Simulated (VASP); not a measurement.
# MgAs2C (P3m1) in VASP: settings compared, part 2 of 2

VASP 6.6.1.

### 4 Single point, PBE

File INCAR:

```
SYSTEM = MgAs2C
ALGO = Normal
EDIFF = 1E-6
ENCUT = 520
GGA = PE
ISIF = 2
ISMEAR = -1
LASPH = .True.
LCHARG = .False.
LREAL = .False.
LWAVE = .False.
NBANDS = 16
NELM = 100
PREC = Accurate
SIGMA = 0.02
```

File KPOINTS:

```
k-points
0
Gamma
  6 6 2
  0 0 0
```

File POSCAR:

```
MgAs2C
1.0
    3.0759791328      0.0000000000      0.0000000000
   -1.5379895664      2.6638760705      0.0000000000
    0.0000000000      0.0000000000      8.7288447403
Mg C As
1 1 2
Direct
    0.3333333333      0.6666666667      0.0804416479
    0.6666666667      0.3333333333      0.5154381519
    0.3333333333      0.6666666667      0.4109542444
    0.6666666667      0.3333333333      0.7431659558
```

Potentials or basis: VASP PAW PBE potentials, release 64 (Mg, C, As).

Run with:

```console
> cat potpaw_PBE.64/Mg/POTCAR potpaw_PBE.64/C/POTCAR potpaw_PBE.64/As/POTCAR > POTCAR
> mpirun -np 1 vasp_std > vasp.out
```

OUTCAR:

```text
SYSTEM = MgAs2C
   EDIFF = 1E-6
   ENCUT = 520
   GGA = PE
   ISIF = 2
   ISMEAR = -1
   LASPH = .True.
   LREAL = .False.
   NELM = 100
   PREC = Accurate

 ion  position               nearest neighbor table
   1  0.333  0.667  0.080-   3 2.88
   2  0.667  0.333  0.515-   4 1.99   3 2.00   3 2.00   3 2.00
   3  0.333  0.667  0.411-   2 2.00   2 2.00   2 2.00   1 2.88
   4  0.667  0.333  0.743-   2 1.99

  LATTYP: Found a hexagonal cell.
 ALAT       =     3.0759791328
 C/A-ratio  =     2.8377451093

  Lattice vectors:

 A1 = (   3.0759791328,   0.0000000000,   0.0000000000)
 A2 = (  -1.5379895664,   2.6638760705,   0.0000000000)
 A3 = (   0.0000000000,   0.0000000000,   8.7288447403)

Analysis of symmetry for initial positions (statically):
=====================================================================
 Subroutine PRICEL returns:
 Original cell was already a primitive cell.

 Routine SETGRP: Setting up the symmetry group for a
 hexagonal supercell.

 Subroutine GETGRP returns: Found  6 space group operations
 (whereof  6 operations were pure point group operations)
 out of a pool of 24 trial point group operations.

The static configuration has the point symmetry C_3v.

Analysis of symmetry for dynamics (positions and initial velocities):
=====================================================================
 Subroutine PRICEL returns:
 Original cell was already a primitive cell.

 Routine SETGRP: Setting up the symmetry group for a
 hexagonal supercell.

 Subroutine GETGRP returns: Found  6 space group operations
 (whereof  6 operations were pure point group operations)
 out of a pool of 24 trial point group operations.

The dynamic configuration has the point symmetry C_3v.

 Subroutine INISYM returns: Found  6 space group operations
 (whereof  6 operations are pure point group operations),
 and found     1 'primitive' translations

----------------------------------------------------------------------------------------

                                     Primitive cell

  volume of cell :      71.5244

  direct lattice vectors                    reciprocal lattice vectors
     3.075979133  0.000000000  0.000000000     0.325099735  0.187696419  0.000000000
    -1.537989566  2.663876071  0.000000000     0.000000000  0.375392839  0.000000000
     0.000000000  0.000000000  8.728844740     0.000000000  0.000000000  0.114562698

  length of vectors
     3.075979133  3.075979133  8.728844740     0.375392839  0.375392839  0.114562698

  position of ions in fractional coordinates (direct lattice)
     0.333333333  0.666666667  0.080441648
     0.666666667  0.333333333  0.515438152
     0.333333333  0.666666667  0.410954244
     0.666666667  0.333333333  0.743165956

  ion indices of the primitive-cell ions
   primitive index   ion index
                 1           1
                 2           2
                 3           3
                 4           4

----------------------------------------------------------------------------------------

 KPOINTS: k-points

Automatic generation of k-mesh.
 Grid dimensions read from file:
[... 26 lines left out ...]
  0.166667  0.166667  0.000000      6.000000
  0.333333  0.166667  0.000000     12.000000
  0.333333  0.333333  0.000000      2.000000
  0.000000  0.000000  0.500000      1.000000
  0.166667 -0.000000  0.500000      6.000000
  0.333333  0.000000  0.500000      6.000000
  0.500000  0.000000  0.500000      3.000000
  0.166667  0.166667  0.500000      6.000000
  0.333333  0.166667  0.500000     12.000000
  0.333333  0.333333  0.500000      2.000000
   k-points           NKPTS =     14   k-points in BZ     NKDIM =     14   number of bands    NBANDS=     16
   number of dos      NEDOS =    301   number of ions     NIONS =      4
   total plane-waves  NPLWV =  40320
   dimension x,y,z NGX =    24 NGY =   24 NGZ =   70
   dimension x,y,z NGXF=    48 NGYF=   48 NGZF=  140
   ions per type =               1   1   2
   NGX,Y,Z   is equivalent  to a cutoff of  12.97, 12.97, 13.33 a.u.
   NGXF,Y,Z  is equivalent  to a cutoff of  25.94, 25.94, 26.66 a.u.
 SYSTEM =  MgAs2C
   PREC   = accura    normal or accurate (medium, high low for compatibility)
   ISTART =      0    job   : 0-new  1-cont  2-samecut
   ICHARG =      2    charge: 1-file 2-atom 10-const
   ISPIN  =      1    spin polarized calculation?
   LNONCOLLINEAR =      F non collinear calculations
   LSORBIT =      F    spin-orbit coupling
   LASPH  =      T    aspherical Exc in radial PAW
   ENCUT  =  520.0 eV  38.22 Ry    6.18 a.u.   5.72  5.72 16.23*2*pi/ulx,y,z
   NELM   =    100;   NELMIN=  2; NELMDL= -5     # of ELM steps
   EDIFF  = 0.1E-05   stopping-criterion for ELM
   LREAL  =      F    real-space projection
   EDIFFG = 0.1E-04   stopping-criterion for IOM
   NSW    =      0    number of steps for IOM
   IBRION =     -1    ionic relax: 0-MD 1-quasi-New 2-CG
   NFREE  =      0    steps in history (QN), initial steepest desc. (CG)
   ISIF   =      2    stress and relaxation
   ISYM   =      2    0-nonsym 1-usesym 2-fastsym
   POTIM  = 0.5000    time-step for ionic-motion
   TEBEG  =    0.0;   TEEND  =   0.0 temperature during run
   PSTRESS=    0.0 pullay stress
   NELECT =      16.0000    total number of electrons
   NUPDOWN=      -1.0000    fix difference up-down
   EMIN   =  10.00;   EMAX   =-10.00  energy-range for DOS
   EFERMI =   0.00;   METHOD = LEGACY
   ISMEAR =    -1;   SIGMA  =   0.02  broadening in eV -4-tet -1-fermi 0-gaus
   EFERMI_NEDOS =   21; number of points for ismear=-14 and -15
   IALGO  =     38    algorithm
   IMIX   =      4    mixing-type and parameters
     AMIX     =   0.40;   BMIX     =  1.00
     AMIX_MAG =   1.60;   BMIX_MAG =  1.00
  volume/ion in A,a.u.               =      17.88       120.67
  Fermi-wavevector in a.u.,A,eV,Ry     =   0.993795  1.878000 13.437499  0.987628
  Thomas-Fermi vector in A             =   2.125702
   LORBIT       =      0    0 simple, 1 ext, 2 COOP (PROOUT), +10 PAW based schemes
   GGA     = PE    functional components
   LHFCALC =     F    Hartree Fock is set to
   AEXX    =    0.0000 exact exchange contribution
   IVDW    =     0    specifies the selected vdW correction
   LEPSILON=     F    determine dielectric tensor
   LRPA    =     F    only Hartree local field effects (RPA)
 non-spin polarized calculation
  energy-cutoff  :      520.00
  volume of cell :       71.52
 maximum number of plane-waves:      1944
 NGX is ok and might be reduce to    24
   NGX = 11   NGY = 11   NGZ = 33

 number of electron      15.9999998 magnetization

 Free energy of the ion-electron system (eV)
  ---------------------------------------------------
  ext. energy  EPLUGINS =         0.00000000
  ---------------------------------------------------
  free energy    TOTEN  =       -18.00993300 eV

  energy without entropy =      -18.00138238  energy(sigma->0) =      -18.00565769

 E-fermi :   4.8490     XC(G=0):  -9.7780

 val. band max:        4.8230456353   @ k =   0.3333   0.1667   0.5000
 cond. band min:       4.8565600142   @ k =   0.3333   0.1667   0.0000
 fundamental gap:      0.0335143789
 Fermi energy:         4.8489707759

 k-point     1 :       0.0000    0.0000    0.0000
  band No.  band energies     occupation
      1     -12.4253      2.00000
      2      -8.1696      2.00000
      3      -3.5086      2.00000
      4       0.7607      2.00000
      5       1.1368      2.00000
      6       2.7732      2.00000
[... 243 lines left out ...]
      3      -4.2504      2.00000
      4      -2.6931      2.00000
      5       0.8014      2.00000
      6       0.9311      2.00000
[... 8 lines left out ...]
     15      11.5340      0.00000
     16      12.7589      0.00000

------------------------ aborting loop because EDIFF is reached ----------------------------------------

  FORCE on cell =-STRESS in cart. coord.  units (eV):
  Direction    XX          YY          ZZ          XY          YZ          ZX
  --------------------------------------------------------------------------------------
  -------------------------------------------------------------------------------------
  Total        1.2564962      1.2564962      0.6608058      0.0000000      0.0000000     -0.0000000
  in kB       28.1460599     28.1460599     14.8023363      0.0000000      0.0000000     -0.0000000
  external PRESSURE =      23.6981521 kB  Pullay stress =       0.0000000 kB

 VOLUME and BASIS-vectors are now :
 -----------------------------------------------------------------------------
  energy-cutoff  :      520.00
  volume of cell :       71.52
      direct lattice vectors                 reciprocal lattice vectors
     3.075979133  0.000000000  0.000000000     0.325099735  0.187696419  0.000000000
    -1.537989566  2.663876071  0.000000000     0.000000000  0.375392839  0.000000000
     0.000000000  0.000000000  8.728844740     0.000000000  0.000000000  0.114562698

 POSITION                                       TOTAL-FORCE (eV/Angst)
 -----------------------------------------------------------------------------------
     -0.00000      1.77592      0.70216        -0.000000      0.000000     -0.007738
      1.53799      0.88796      4.49918         0.000000     -0.000000      0.256001
     -0.00000      1.77592      3.58716        -0.000000     -0.000000     -0.399872
      1.53799      0.88796      6.48698        -0.000000      0.000000      0.151610
 -----------------------------------------------------------------------------------
    total drift:                               -0.000000      0.000000     -0.000343

  FREE ENERGIE OF THE ION-ELECTRON SYSTEM (eV)
  ---------------------------------------------------
  free  energy   TOTEN  =       -18.0099329952 eV

  energy  without entropy=      -18.0013823801  energy(sigma->0) =      -18.00565769
```

stdout:

```text
POSCAR found type information on POSCAR MgC As
 POSCAR found :  3 types and       4 ions
 scaLAPACK will be used
 LDA part: xc-table for (Slater+PW92), standard interpolation
 POSCAR, INCAR and KPOINTS ok, starting setup
 FFT: planning ... GRIDC
 FFT: planning ... GRID_SOFT
 FFT: planning ... GRID
 WAVECAR not read
 entering main loop
```

It took 9.4 s on 1 thread of Intel Xeon 6975P-C (Granite Rapids), shared host; peak memory 0.19 GiB.

What came out:

```yaml
Free_energy: -18.0099 eV
Pressure: 2.4 GPa
Largest_force: 0.400 eV/Å
Band_gap_on_the_k_mesh: none (metal or under the smearing width)
```

Forces on the atoms (eV/Å):
```
Mg   0.000  0.000 -0.008
C    0.000  0.000  0.256
As   0.000  0.000 -0.400
As   0.000  0.000  0.152
```

Stress tensor (GPa, compression positive):
```
2.81 0.00 0.00
0.00 2.81 0.00
0.00 0.00 1.48
```

Caveat: the k mesh is coarse (spacing up to 0.39 Å⁻¹), so the values aren't converged.
